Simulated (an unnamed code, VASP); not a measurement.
**Cross-check of BAs between VASP and the unnamed code**

Wanted: the spread between two codes on one cell, functional and k mesh. The cell is taken from a series of runs on this material, whose earlier steps may have relaxed, scaled, displaced or heated it; both programs get it as it stands.

Program: the unnamed code. Level of theory: plane waves, with VASP 6.6.1 beside it; PBE. Results are calculated unless marked as measured.

## Step 1: The starting structure

The cell holds 4 atoms: 2 B and 2 As. Cell: a = 3.372 Å, b = 3.372 Å, c = 30.500 Å, α = 90.0°, β = 90.0°, γ = 120.0°. Vacuum lies along c.

## Step 2: unnamed code: single point, PBE, pair 1

The unnamed code runs on its PAW soft_1 files.

With cell and atoms fixed, the geometry can't cause a difference; cores, projectors, grids and the points listed under the comparison can.

input.yaml

```yaml
crystal:
  lattice:
    - [3.3724150749, 0.0, 0.0]
    - [-1.6862075375, 2.920597127, 0.0]
    - [0.0, 0.0, 30.5]
  atoms:
    - { symbol: B, position: [0.3333333333, 0.6666666667, 0.4401952518] }
    - { symbol: As, position: [0.6666666667, 0.3333333333, 0.4402614248] }
    - { symbol: B, position: [0.3333333333, 0.6666666667, 0.5598047482] }
    - { symbol: As, position: [0.0, 0.0, 0.5597385752] }
  periodic: [true, true, false]
kpoints:
  mp_grid: { grid: [6, 6, 1] }
  band_path:
    path:
      - [0, 0, 0]
      - [0.5, 0, 0]
      - [0.3333333333333, 0.3333333333333, 0]
      - [0, 0, 0]
    npoints: 10
hamiltonian:
  xc: pbe
  pseudopotentials: { kind: paw, paw: { folder: soft_1 } }
scf:
  occupations: { method: fermi_dirac, width: 0.02 }
  n_extra_bands: 5
output:
  eigenvalues: true
  write_density: true
  write_potential: true
  elf: true
  volumetric_format: npy
```

Started as:

```bash
$ dft run input.yaml --threads 4 --pin off --max-ram 17510MiB --backend cpu --events-out ev --progress --plain --runs-dir out
```

Numbers of over 12 decimals in the logs are rounded to 6 here.

Output:

```text
scf.n_extra_bands = 5 over 18 filled bands (N_el = 36.0): the run solves 23 bands
Engine: dft, aarch64-unknown-linux-gnu
Pseudopotentials: kind: paw
Pseudopotential: B, paw, valence charge 3, recommended cutoff 420 eV (normal), soft_1/B.paw
Pseudopotential: As, paw, valence charge 15, recommended cutoff 420 eV (normal), soft_1/As.paw
Functional definition: PBE
  parameter kappa = 0.804
  parameter beta = 0.066725
  exchange = pbe_x(kappa = kappa, mu = beta*pi^2/3)
  correlation = pbe_c(beta = beta)
Crystal: 4 atoms, lattice volume = 300.409 Å³
Basis set: ecut = 420 eV, 5897 PW (Γ)
Bands: 23, of which v1, the nominal top of the filled ones, is band 18 counted from 1 (17 counted from 0)
Symmetry: 12 space group operations
Space group: P-3m1 (ITA 164), of the structure as read, at distance tolerance 6.7e-5 Å
k-points: 7 of 36
Non-local potential: B, projectors of the file, l = 0: 2, l = 1: 2, l = 2: 1
Non-local potential: As, projectors of the file, l = 0: 2, l = 1: 2, l = 2: 3, l = 3: 1
PAW form: soft (Blöchl's): semilocal exchange-correlation on the pseudo side does not see the compensation charge
PAW one-centre angular grid: B, 110 points (default); XC on 64 Gauss nodes
PAW one-centre angular grid: As, 590 points (default); XC on 64 Gauss nodes
Initial density: superposition of atomic densities (neutral atoms: chi_scale 0, normalization atom)
Initial wavefunctions: pseudopotential atomic-orbital guess
Functional: x = pbe(κ = 0.804, μ = 0.219515), c = pbe(β = 0.066725)
SCF iter   1: F=—  HF=-10023.902885 eV  |F-HF|=—  |Δ(HF+E_count)|=         —  Δρ=3.28e-2  dr2=4.43e0  ethr=3.10e-3  ⟨swp⟩=12.3  Hψ=1099  notcnv=0
preconditioner: auto → LDOS  [metal: Δε(μ)=0.000 eV  Ē_g=10.395 eV  σ=0.020 eV  W_gap=0.00  n_scr=18 (ndim 8)  ℏωp=8.6 eV  f_vac=0.729  D(μ)=2.78/eV (n_scr^D=12)  β→1.0]
SCF iter   2: F=—  HF=-10023.726224 eV  |F-HF|=—  |Δ(HF+E_count)|=   1.77e-1  Δρ=2.88e-2  dr2=3.58e0  ethr=3.10e-3  ⟨swp⟩=5.4  Hψ=412  notcnv=0  defer=6
preconditioner: auto → Resta (q_TF=auto, 1.916 Å⁻¹)  ε∞=1.7  [insulator: Δε(μ)=1.331 eV  Ē_g=10.111 eV  σ=0.020 eV  W_gap=1.00  n_scr=18 (ndim 8)  ℏωp=8.6 eV  f_vac=0.738  D(μ)=0.00/eV (n_scr^D=0)  ε∞_Penn≈1.7  vacuum switching on, ρ_ref=7.4e-3 e/Å³  β→0.5]
SCF iter   3: F=—  HF=-10022.631964 eV  |F-HF|=—  |Δ(HF+E_count)|=    1.09e0  Δρ=5.77e-3  dr2=6.57e-2  ethr=3.10e-3  ⟨swp⟩=4.0  Hψ=365  notcnv=0  defer=7
SCF iter   4: F=—  HF=-10022.635521 eV  |F-HF|=—  |Δ(HF+E_count)|=   3.56e-3  Δρ=1.49e-3  dr2=9.44e-3  ethr=1.82e-4  ⟨swp⟩=4.7  Hψ=398  notcnv=0  defer=6
SCF iter   5: F=—  HF=-10022.631507 eV  |F-HF|=—  |Δ(HF+E_count)|=   4.01e-3  Δρ=5.27e-4  dr2=1.15e-3  ethr=2.62e-5  ⟨swp⟩=3.1  Hψ=333  notcnv=0  defer=6
SCF iter   6: F=—  HF=-10022.631262 eV  |F-HF|=—  |Δ(HF+E_count)|=   2.45e-4  Δρ=1.64e-4  dr2=1.50e-4  ethr=3.19e-6  ⟨swp⟩=3.0  Hψ=273  notcnv=0  defer=6
SCF iter   7: F=—  HF=-10022.631262 eV  |F-HF|=—  |Δ(HF+E_count)|=   4.70e-7  Δρ=7.44e-5  dr2=2.84e-5  ethr=4.17e-7  ⟨swp⟩=3.0  Hψ=256  notcnv=0  defer=6
SCF iter   8: F=—  HF=-10022.631261 eV  |F-HF|=—  |Δ(HF+E_count)|=   5.55e-7  Δρ=1.42e-5  dr2=4.30e-7  ethr=7.88e-8  ⟨swp⟩=2.9  Hψ=272  notcnv=0  defer=6
SCF iter   9: F=—  HF=-10022.631262 eV  |F-HF|=—  |Δ(HF+E_count)|=   4.13e-7  Δρ=6.13e-6  dr2=1.66e-7  ethr=2.78e-10  ⟨swp⟩=15.0  Hψ=905  notcnv=0
SCF iter  10: F=-10022.631262 eV  HF=-10022.631262 eV  |F-HF|=6.00e-11  |Δ(HF+E_count)|=   4.05e-8  Δρ=7.08e-7  dr2=1.89e-9  ethr=2.78e-10  ⟨swp⟩=3.4  Hψ=316  notcnv=0
SCF 1 converged in 10 iterations: F = -10022.631262 eV  dr2 = 1.89e-9
  greatest PAW one-centre occupation: 0.999 electrons in one spin orbital (limit 2), on the As atom at site 3 (counted from 0), in its partial waves of l = 2
NSCF: frozen V_eff on 31 k-points
WARN: The output density's exchange-correlation potential varies sharply where the density is thin. Do not read a vacuum level from v_tot or v_xc, or from such a field of the output density. On a cell that repeats whose density bears no net charge and no dipole along the vacuum's axis use v_es (v_loc + v_h of the components); under efield.dipole_correction with no amplitude use v_es + v_field, which holds any externa [...]
SCF converged after 10 iterations
Free energy (F): -10022.631262 eV
Harris-Foulkes:  -10022.631262 eV  (|F-HF|=6.00e-11)
Internal energy: -10022.631199 eV  (E = F + TS)
E sigma→0 (E₀):  -10022.631230 eV
Entropy (-TS):   -0.000063 eV (-0.016 meV/atom)
Fermi energy:    -4.846827 eV
--- Per-component energies (eV) ---
  E_band       = -984.592191
  E_kinetic    = 289.409961
  E_local      = -69729.922138  (includes V_loc(G=0)·N_el)
  E_nonlocal   = -768.127198
  E_hartree    = 34838.415134
  E_xc         = -203.837413
  E_vxc        = -221.233555  (∫ρ·V_xc dr)
  E_paw        = -4184.390268  (= ΣΔE_a)
  E_vpaw       = -231.544830  (= ΣTr[D̂ρ^β])
  E_aug_tail   = 0.000001  (compensation charges beyond the density's cutoff)
  E_ewald      = 29735.820722
  E_smearing   = -0.000063  (= −TS)
  E_closure    = -0.000000  (closes the sum)
  Σ components = -10022.631262   (vs F -10022.631262, Δ=0.00e0)
--- Band table (eV; the first three rows and the last of 7) ---
  k-point 0: bands = [... 14 lower, -6.4846, -6.4846, -6.4440, -6.4440, -1.2509 (-1.2510°), -1.0586 (-1.0588°), -1.0328 (-1.0328°), -0.5605, ... 1 higher]
  k-point 1: bands = [... 14 lower, -8.4304, -7.7692, -7.2101, -7.1264, -1.3570 (-1.3570°), -1.1307 (-1.1307°), -0.7029 (-0.7031°), -0.1143, ... 1 higher]
  k-point 2: bands = [... 14 lower, -8.2089, -8.1051, -7.8109, -6.6176, -2.2517, -2.1222, -1.8554, -1.2104, ... 1 higher]
  k-point 6: bands = [... 14 lower, -10.9728, -10.9728, -4.9865, -4.9865, -4.7210, -3.6626, 1.2281, 1.2281, ... 1 higher]
  ° read free of the cell's end (the report's vacuum.weakly_bound_levels)
```

Wall time 2.9 s (4 threads of Arm Neoverse V1, shared host); peak memory 0.61 GiB.

## Step 3: VASP: single point, PBE, pair 1

The same cell, functional, mesh and smearing now go to VASP, with its own data sets.

Lines of VASP's logs that name or quote its potential files are left out.

INCAR

```
SYSTEM = BAs
PREC = Accurate
ENCUT = 420
EDIFF = 1E-06
NELM = 120
ISMEAR = -1
SIGMA = 0.02
LREAL = .FALSE.
ALGO = Normal
GGA = PE
NBANDS = 14
LORBIT = 11
LWAVE = .FALSE.
LCHARG = .FALSE.
ISIF = 2
LDIPOL = .TRUE.
IDIPOL = 3
DIPOL = 0.5 0.5 0.5
LVHAR = .TRUE.
LASPH = .TRUE.
GGA_COMPAT = .FALSE.
EFERMI = MIDGAP
NELMDL = -8
KPAR = 2
```

POSCAR

```
BAs
1.0
    3.3724150749      0.0000000000      0.0000000000
   -1.6862075375      2.9205971270      0.0000000000
    0.0000000000      0.0000000000     30.5000000000
B As
2 2
Direct
    0.3333333333      0.6666666667      0.4401952518
    0.3333333333      0.6666666667      0.5598047482
    0.6666666666      0.3333333334      0.4402614248
    1.0000000000      0.0000000000      0.5597385752
```

KPOINTS

```
Automatic mesh
0
Gamma
6 6 1
0 0 0
```

PAW data sets: B and As (PBE family, release 64).

Started as:

```bash
$ mpirun -np 2 vasp_std
```

Output:

```text
[banner, memory and clock lines left out]
running    2 mpi-ranks, on    1 nodes
 distrk:  each k-point on    1 cores,    2 groups
 distr:  one band on    1 cores,    1 groups

 POSCAR found type information on POSCAR B As
 POSCAR found :  2 types and       4 ions
 LDA part: xc-table for (Slater+PW92), standard interpolation
 POSCAR, INCAR and KPOINTS ok, starting setup
 FFT: planning ... GRIDC
 FFT: planning ... GRID_SOFT
 FFT: planning ... GRID
 WAVECAR not read
 entering main loop
       N       E                     dE             d eps       ncg     rms          rms(c)
DAV:   1     0.973118287061E+02    0.97312E+02   -0.42464E+03   196   0.654E+02
DAV:   2    -0.101828349304E+02   -0.10749E+03   -0.10022E+03   324   0.135E+02
DAV:   3    -0.222389749440E+02   -0.12056E+02   -0.11918E+02   250   0.553E+01
DAV:   4    -0.225634302708E+02   -0.32446E+00   -0.32377E+00   276   0.104E+01
DAV:   5    -0.225696375469E+02   -0.62073E-02   -0.61992E-02   244   0.144E+00
DAV:   6    -0.225698879913E+02   -0.25044E-03   -0.25044E-03   306   0.291E-01
DAV:   7    -0.225698940926E+02   -0.61013E-05   -0.61011E-05   238   0.416E-02
DAV:   8    -0.225698943870E+02   -0.29440E-06   -0.29374E-06   242   0.894E-03    0.697E+00
DAV:   9    -0.213753286783E+02    0.11946E+01   -0.21841E+00   244   0.829E+00    0.354E+00
DAV:  10    -0.212495795252E+02    0.12575E+00   -0.36007E-01   268   0.323E+00    0.146E+00
DAV:  11    -0.212154060562E+02    0.34173E-01   -0.66168E-02   262   0.138E+00    0.280E-01
DAV:  12    -0.212143222863E+02    0.10838E-02   -0.37911E-03   270   0.337E-01    0.123E-01
DAV:  13    -0.212131054121E+02    0.12169E-02   -0.13362E-03   268   0.200E-01    0.552E-02
DAV:  14    -0.212128872644E+02    0.21815E-03   -0.30837E-04   262   0.990E-02    0.310E-02
[...]
DAV:  18    -0.212137512209E+02   -0.75634E-04   -0.44598E-06   256   0.106E-02    0.437E-03
DAV:  19    -0.212138197972E+02   -0.68576E-04   -0.49505E-06   220   0.732E-03    0.515E-03
DAV:  20    -0.212138306701E+02   -0.10873E-04   -0.27966E-07   200   0.267E-03    0.262E-03
DAV:  21    -0.212138596001E+02   -0.28930E-04   -0.20153E-06   208   0.521E-03    0.290E-03
DAV:  22    -0.212138628278E+02   -0.32277E-05   -0.76530E-08   188   0.134E-03    0.172E-03
DAV:  23    -0.212138689926E+02   -0.61648E-05   -0.15096E-07   158   0.157E-03    0.651E-04
DAV:  24    -0.212138704119E+02   -0.14193E-05   -0.37008E-08   194   0.836E-04    0.465E-04
DAV:  25    -0.212138711874E+02   -0.77549E-06   -0.55526E-09   152   0.402E-04
   1 F= -.21213871E+02 E0= -.21213832E+02  d E =-.783170E-04
```

Parts of OUTCAR (step 3):

```text
ion  position               nearest neighbor table
   1  0.333  0.667  0.440-   3 1.95   3 1.95   3 1.95
   2  0.333  0.667  0.560-   4 1.95   4 1.95   4 1.95
   3  0.667  0.333  0.440-   1 1.95   1 1.95   1 1.95
   4  0.000  0.000  0.560-   2 1.95   2 1.95   2 1.95

  LATTYP: Found a hexagonal cell.
 ALAT       =     3.3724150749
 C/A-ratio  =     9.0439638427

 Subroutine GETGRP returns: Found 12 space group operations
 (whereof  6 operations were pure point group operations)

The static configuration has the point symmetry C_3v.
 The point group associated with its full space group is D_3d.

 Found      7 irreducible k-points:

   k-points           NKPTS =      7   k-points in BZ     NKDIM =      7   number of bands    NBANDS=     14

   dimension x,y,z NGX =    24 NGY =   24 NGZ =  210
   dimension x,y,z NGXF=    48 NGYF=   48 NGZF=  420

   ENCUT  =  420.0 eV  30.87 Ry    5.56 a.u.   5.64  5.64 50.97*2*pi/ulx,y,z

   NELECT =      16.0000    total number of electrons

 k-points in reciprocal lattice and weights: Automatic mesh
   0.00000000  0.00000000  0.00000000       0.028
   0.16666667 -0.00000000  0.00000000       0.167
   0.33333333  0.00000000  0.00000000       0.167
   0.50000000  0.00000000  0.00000000       0.083
   0.16666667  0.16666667  0.00000000       0.167
   0.33333333  0.16666667  0.00000000       0.333
   0.33333333  0.33333333  0.00000000       0.056

 dipolmoment           0.000000      0.000000     -0.000000 electrons x Angstroem

 average (electrostatic) potential at core
       1 -36.1167       2 -36.1167       3 -57.5236       4 -57.5236

 E-fermi :  -2.9031

 k-point     1 :       0.0000    0.0000    0.0000
  band No.  band energies     occupation
    ...
      4      -6.2517      2.00000
      5      -4.5332      2.00000
      6      -4.5332      2.00000
      7      -4.4922      2.00000
      8      -4.4922      2.00000
      9       0.6919      0.00000
     10       0.8985      0.00000
     11       0.9273      0.00000
     12       1.3792      0.00000
     13       1.7794      0.00000
    ...

 k-point     2 :       0.1667   -0.0000    0.0000
  band No.  band energies     occupation
    ...
      4      -6.5827      2.00000
      5      -6.4800      2.00000
      6      -5.8268      2.00000
      7      -5.2601      2.00000
      8      -5.1760      2.00000
      9       0.5888      0.00000
     10       0.8163      0.00000
     11       1.2352      0.00000
     12       1.8240      0.00000
     13       2.4472      0.00000
    ...

 k-point     3 :       0.3333    0.0000    0.0000
  band No.  band energies     occupation
    ...
      4      -9.4850      2.00000
      5      -6.2599      2.00000
      6      -6.1557      2.00000
      7      -5.8700      2.00000
      8      -4.6739      2.00000
      9      -0.3067      0.00000
     10      -0.1783      0.00000
     11       0.0891      0.00000
     12       0.7343      0.00000
     13       2.6072      0.00000
    ...

  Total        1.1822049      1.1822049      0.5918046     -0.0000000     -0.0000000      0.0000000
  in kB        6.3050832      6.3050832      3.1562863     -0.0000000     -0.0000000      0.0000000
  external PRESSURE =       5.2554842 kB  Pullay stress =       0.0000000 kB

  energy-cutoff  :      420.00
  volume of cell :      300.41
      direct lattice vectors                 reciprocal lattice vectors
     3.372415075  0.000000000  0.000000000     0.296523405  0.171197868  0.000000000
    -1.686207538  2.920597127  0.000000000     0.000000000  0.342395735  0.000000000
     0.000000000  0.000000000 30.500000000     0.000000000  0.000000000  0.032786885

 POSITION                                       TOTAL-FORCE (eV/Angst)
 -----------------------------------------------------------------------------------
     -0.00000      1.94706     13.42596        -0.000000      0.000000     -0.066549
     -0.00000      1.94706     17.07404         0.000000     -0.000000      0.066549
      1.68621      0.97353     13.42797        -0.000000      0.000000     -0.098592
      0.00000      0.00000     17.07203        -0.000000     -0.000000      0.098592
 -----------------------------------------------------------------------------------
    total drift:                                0.000000     -0.000000      0.000000

  FREE ENERGIE OF THE ION-ELECTRON SYSTEM (eV)
  ---------------------------------------------------
  free  energy   TOTEN  =       -21.2138711874 eV

  energy  without entropy=      -21.2137928704  energy(sigma->0) =      -21.21383203

 vacuum level on the upper side and lower side of the slab         1.941         1.941

 total charge
# of ion       s       p       d       tot
------------------------------------------
    1        0.684   1.162   0.000   1.846
    2        0.684   1.162   0.000   1.846
    3        1.165   1.722   0.072   2.960
    4        1.165   1.722   0.072   2.960
--------------------------------------------------
tot          3.700   5.768   0.144   9.612

[... 3 further parts left out ...]
```

## Step 4: Side by side

Known differences besides the potentials themselves: the unnamed code cuts the interaction across the vacuum, VASP repeats the sheet with a dipole correction (LDIPOL); the data sets hold 36 valence electrons in the unnamed code (on its PAW soft_1 files) and 16 in VASP. Total energies have different zeros and are not compared.

Compared:

```
              quantity  unnamed  VASP  difference
gap on the k mesh (eV)   0.265  0.255      +0.010
```

A gap on the mesh is an upper bound, since the band edges may lie between its points. Where the cell holds vacuum, a pressure given here is an average over it and none of the material.

## Step 5: unnamed code: single point, PBE, pair 2

With cell and atoms fixed, the geometry can't cause a difference; cores, projectors, grids and the points listed under the comparison can.

The cell is taken from a series of runs on this material, whose earlier steps may have relaxed, scaled, displaced or heated it; both programs get it as it stands.

input.yaml, the sections that differ from step 2:

```yaml
crystal:
  lattice:
    - [3.371343881, 0.0, 0.0]
    - [-1.6856719405, 2.9196694459, 0.0]
    - [0.0, 0.0, 30.5]
  atoms:
    - { symbol: B, position: [0.3333333333, 0.6666666667, 0.4413039236] }
    - { symbol: As, position: [0.6666666667, 0.3333333333, 0.4398083649] }
    - { symbol: B, position: [0.0, 0.0, 0.5601916351] }
    - { symbol: As, position: [0.3333333333, 0.6666666667, 0.5584860113] }
  periodic: [true, true, false]
# kpoints, hamiltonian, scf, output: as in step 2
```

Started as:

```bash
$ dft run input.yaml --threads 4 --pin off --max-ram 17510MiB --backend cpu --events-out ev --progress --plain --runs-dir out
```

Output:

```text
[...]
Crystal: 4 atoms, lattice volume = 300.218 Å³
Basis set: ecut = 420 eV, 5897 PW (Γ)
Bands: 23, of which v1, the nominal top of the filled ones, is band 18 counted from 1 (17 counted from 0)
Symmetry: 6 space group operations
[...]
k-points: 7 of 36 (time reversal used)
[...]
k-point 1: bands = [... 14 lower, -8.3274, -7.7345, -7.2988, -7.0187, -1.4128 (-1.4128°), -1.0708 (-1.0707°), -0.7283 (-0.7285°), -0.1144, ... 1 higher]
  k-point 2: bands = [... 14 lower, -8.2924, -8.0052, -7.8730, -6.5679, -2.3483, -2.1023, -1.7948, -1.1888, ... 1 higher]
  k-point 6: bands = [... 14 lower, -11.1016, -10.8319, -5.4007, -4.8771, -4.3567, -3.7359, 1.1884, 1.6420, ... 1 higher]
  ° read free of the cell's end (the report's vacuum.weakly_bound_levels)
[key lines of the parts left out:]
SCF converged after 11 iterations
Free energy (F): -10022.644762 eV
Fermi energy:    -4.616904 eV
```

Wall time 4.5 s (4 threads of Arm Neoverse V1, shared host); peak memory 0.56 GiB.

## Step 6: VASP: single point, PBE, pair 2

The same cell, functional, mesh and smearing now go to VASP, with its own data sets.

INCAR is that of step 3.

POSCAR

```
BAs
1.0
    3.3713438810      0.0000000000      0.0000000000
   -1.6856719405      2.9196694459      0.0000000000
    0.0000000000      0.0000000000     30.5000000000
B As
2 2
Direct
    0.3333333333      0.6666666667      0.4413039236
    1.0000000000      0.0000000000      0.5601916351
    0.6666666666      0.3333333334      0.4398083649
    0.3333333333      0.6666666667      0.5584860113
```

KPOINTS is that of step 3.

Started as:

```bash
$ mpirun -np 2 vasp_std
```

Output:

```text
[... set-up lines as in an earlier step ...]
 entering main loop
       N       E                     dE             d eps       ncg     rms          rms(c)
DAV:   1     0.102543670490E+03    0.10254E+03   -0.42437E+03   196   0.653E+02
DAV:   2    -0.912705693380E+01   -0.11167E+03   -0.10352E+03   326   0.138E+02
DAV:   3    -0.222601240527E+02   -0.13133E+02   -0.12968E+02   250   0.574E+01
DAV:   4    -0.225872254729E+02   -0.32710E+00   -0.32641E+00   276   0.109E+01
[...]
DAV:  24    -0.212276873709E+02   -0.81569E-05   -0.25476E-07   182   0.187E-03    0.181E-04
DAV:  25    -0.212276902201E+02   -0.28491E-05   -0.72787E-08   188   0.831E-04    0.231E-04
DAV:  26    -0.212276908388E+02   -0.61867E-06   -0.65913E-09   194   0.387E-04
   1 F= -.21227691E+02 E0= -.21227691E+02  d E =-.177647E-06
```

OUTCAR, selected parts (step 6):

```text
  Total        1.1868447      1.1868447      0.4977849      0.0000000      0.0000000      0.0000000
  in kB        6.3338518      6.3338518      2.6565359      0.0000000      0.0000000      0.0000000
  external PRESSURE =       5.1080798 kB  Pullay stress =       0.0000000 kB

 POSITION                                       TOTAL-FORCE (eV/Angst)
 -----------------------------------------------------------------------------------
     -0.00000      1.94645     13.45977        -0.000000     -0.000000     -0.030704
      0.00000      0.00000     17.08584         0.000000     -0.000000      0.063998
      1.68567      0.97322     13.41416         0.000000      0.000000     -0.109112
     -0.00000      1.94645     17.03382         0.000000      0.000000      0.075818
 -----------------------------------------------------------------------------------
    total drift:                                0.000001     -0.000001      0.000336

  FREE ENERGIE OF THE ION-ELECTRON SYSTEM (eV)
  ---------------------------------------------------
  free  energy   TOTEN  =       -21.2276908388 eV

  energy  without entropy=      -21.2276906611  energy(sigma->0) =      -21.22769075

[... 1 part as in an earlier step ...]

[... 2 further parts left out ...]
[key lines of the parts left out:]
E-fermi :  -2.6715
```

(Continued in part 2 of 2.)

[Lines on the potential files, build, host, timing and source positions are cut from VASP's logs without a mark.]

[Logs are printed without paths, hosts, clocks, repeated set-up lines and the standing remarks that a program may print on its own settings, such as how far it seeks lower states.]

[Hosts, paths, dates, database ids (printed as entryN), source tags and the programs' standing remarks are cut or masked in the printed files.]

[VASP runs that did not converge can be left out without a line of their own.]
